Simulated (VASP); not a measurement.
Computed with LDA (Ceperley-Alder, Perdew-Zunger), VASP's LDA PAW potentials (set 64) (plane waves; VASP).

VASP input:

### INCAR
```
NSW = 40
EDIFF = 1E-6
ALGO = Normal
PSTRESS = 200   # kbar
LREAL = .False.   # projection in real space or not
ISIF = 3   # ions, shape and volume
SIGMA = 0.05   # width (eV)
NELM = 100
ENCUT = 500   # plane-wave cut-off (eV)
ISMEAR = 0   # Gaussian
LCHARG = .False.
LASPH = .True.   # aspherical one-centre terms
EDIFFG = -0.02
LWAVE = .False.
PREC = Accurate
LMAXMIX = 4   # l cut-off of mixed one-centre charges
IBRION = 2   # conjugate gradients
SYSTEM = PbS
```

### KPOINTS
```
Automatic mesh
0
Gamma
8 8 8
0 0 0
```

POSCAR:
```
PbS
1
   -0.0000000000     2.7323115408     2.7323115408
    2.7323115408    -0.0000000000     2.7323115408
    2.7323115408     2.7323115408     0.0000000000
Pb S
1 1
Direct
  0.0000000000   1.0000000000   1.0000000000
  0.5000000000   0.5000000000   0.5000000000
```

POTCAR, in this order: Pb_d S (LDA.64 set). Program: vasp_std.

What VASP printed:

OUTCAR:
```
 ion  position               nearest neighbor table
   1  0.000  0.000  0.000-   2 2.73   2 2.73   2 2.73   2 2.73   2 2.73   2 2.73
   2  0.500  0.500  0.500-   1 2.73   1 2.73   1 2.73   1 2.73   1 2.73   1 2.73
  LATTYP: Found a face centered cubic cell.
 ALAT       =     5.4646230816
 Subroutine PRICEL returns:
 Original cell was already a primitive cell.
 Subroutine GETGRP returns: Found 48 space group operations
The static configuration has the point symmetry O_h .
The dynamic configuration has the point symmetry O_h .
 Subroutine INISYM returns: Found 48 space group operations
 Subroutine IBZKPT returns following result:
 Found     29 irreducible k-points:

 Following reciprocal coordinates:
            Coordinates               Weight
  0.000000  0.000000  0.000000      1.000000
  0.125000  0.000000  0.000000      8.000000
  0.250000  0.000000  0.000000      8.000000
  0.375000  0.000000  0.000000      8.000000
  0.500000  0.000000  0.000000      4.000000
  0.125000  0.125000  0.000000      6.000000
  0.250000  0.125000  0.000000     24.000000
  0.375000  0.125000  0.000000     24.000000
  0.500000  0.125000  0.000000     24.000000
 -0.375000  0.125000  0.000000     24.000000
 -0.250000  0.125000  0.000000     24.000000
 -0.125000  0.125000  0.000000     12.000000
  0.250000  0.250000  0.000000      6.000000
  0.375000  0.250000  0.000000     24.000000
  0.500000  0.250000  0.000000     24.000000
 -0.375000  0.250000  0.000000     24.000000
 -0.250000  0.250000  0.000000     12.000000
  0.375000  0.375000  0.000000      6.000000
  0.500000  0.375000  0.000000     24.000000
 -0.375000  0.375000  0.000000     12.000000
  0.500000  0.500000  0.000000      3.000000
  0.375000  0.250000  0.125000     24.000000
  0.500000  0.250000  0.125000     48.000000
 -0.375000  0.250000  0.125000     24.000000
  0.500000  0.375000  0.125000     24.000000
 -0.375000  0.375000  0.125000     48.000000
 -0.250000  0.375000  0.125000     24.000000
 -0.375000  0.500000  0.125000     12.000000
 -0.250000  0.500000  0.250000      6.000000
   k-points           NKPTS =     29   k-points in BZ     NKDIM =     29   number of bands    NBANDS=     14
   number of dos      NEDOS =    301   number of ions     NIONS =      2
   total plane-waves  NPLWV =  21952
   dimension x,y,z NGX =    28 NGY =   28 NGZ =   28
   dimension x,y,z NGXF=    56 NGYF=   56 NGZF=   56
   ions per type =               1   1
   PREC   = accura    normal or accurate (medium, high low for compatibility)
   ISTART =      0    job   : 0-new  1-cont  2-samecut
   ICHARG =      2    charge: 1-file 2-atom 10-const
   ISPIN  =      1    spin polarized calculation?
   LNONCOLLINEAR =      F non collinear calculations
   LSORBIT =      F    spin-orbit coupling
   INIWAV =      1    electr: 0-lowe 1-rand  2-diag
   ENCUT  =  500.0 eV  36.75 Ry    6.06 a.u.   7.05  7.05  7.05*2*pi/ulx,y,z
   NELM   =    100;   NELMIN=  2; NELMDL= -5     # of ELM steps
   EDIFF  = 0.1E-05   stopping-criterion for ELM
   LREAL  =      F    real-space projection
   NLSPLINE    = F    spline interpolate recip. space projectors
   LMAXMIX     =    4 max onsite mixed and CHGCAR
   VOSKOWN=      0    Vosko Wilk Nusair interpolation
   EDIFFG = -.2E-01   stopping-criterion for IOM
   NSW    =     40    number of steps for IOM
   NBLOCK =      1;   KBLOCK =     40    inner block; outer block
   IBRION =      2    ionic relax: 0-MD 1-quasi-New 2-CG
   NFREE  =      1    steps in history (QN), initial steepest desc. (CG)
   ISIF   =      3    stress and relaxation
   ISYM   =      2    0-nonsym 1-usesym 2-fastsym
   TEIN   =    0.0    initial temperature
   TEBEG  =    0.0;   TEEND  =   0.0 temperature during run
   SMASS  =  -3.00    Nose mass-parameter (am)
...
```

### OSZICAR
```
       N       E                     dE             d eps       ncg     rms          rms(c)
DAV:   1     0.156636659988E+03    0.15664E+03   -0.99299E+03   832   0.156E+03
DAV:   2     0.215138590832E+01   -0.15449E+03   -0.15081E+03   854   0.370E+02
DAV:   3    -0.955660846634E+01   -0.11708E+02   -0.11402E+02  1070   0.103E+02
DAV:   4    -0.984401177609E+01   -0.28740E+00   -0.28729E+00   894   0.177E+01
DAV:   5    -0.985401125415E+01   -0.99995E-02   -0.99993E-02  1172   0.339E+00    0.793E+00
DAV:   6    -0.953682646308E+01    0.31718E+00   -0.81197E-01  1272   0.962E+00    0.529E+00
DAV:   7    -0.952308057052E+01    0.13746E-01   -0.13394E-01   984   0.250E+00    0.210E+00
DAV:   8    -0.952027903570E+01    0.28015E-02   -0.12829E-02  1078   0.153E+00    0.335E-01
DAV:   9    -0.952009652329E+01    0.18251E-03   -0.98738E-04  1098   0.377E-01    0.114E-01
DAV:  10    -0.952010953690E+01   -0.13014E-04   -0.15699E-04  1004   0.156E-01    0.268E-02
DAV:  11    -0.952010616160E+01    0.33753E-05   -0.31918E-05  1218   0.744E-02    0.244E-02
DAV:  12    -0.952010626337E+01   -0.10177E-06   -0.17686E-06   738   0.107E-02
   1 F= -.44275005E+01 E0= -.44275005E+01  d E =-.442750E+01
```

OUTCAR:
```
------------------------ aborting loop because EDIFF is reached ----------------------------------------
  FORCE on cell =-STRESS in cart. coord.  units (eV):
  Direction    XX          YY          ZZ          XY          YZ          ZX
  --------------------------------------------------------------------------------------
  Total        5.0851821      5.0851821      5.0851821      0.0000000      0.0000000      0.0000000
  in kB      199.7084515    199.7084515    199.7084515      0.0000000      0.0000000      0.0000000
  external PRESSURE =      -0.2915485 kB  Pullay stress =     200.0000000 kB
  volume of cell :       40.80
      direct lattice vectors                 reciprocal lattice vectors
     0.000000000  2.732311541  2.732311541    -0.182995238  0.182995238  0.182995238
     2.732311541  0.000000000  2.732311541     0.182995238 -0.182995238  0.182995238
     2.732311541  2.732311541  0.000000000     0.182995238  0.182995238 -0.182995238
  FREE ENERGIE OF THE ION-ELECTRON SYSTEM (eV)
  ---------------------------------------------------
  free  energy   TOTEN  =        -9.5201062634 eV

  energy  without entropy=       -9.5201062634  energy(sigma->0) =       -9.52010626
  enthalpy is  TOTEN    =        -4.4275004853 eV   P V=        5.0926057781

 reached required accuracy - stopping structural energy minimisation
```
(Selected blocks of OUTCAR.)

The compound is PbS in the rock salt structure. It was relaxed first under an external pressure of 20 GPa.
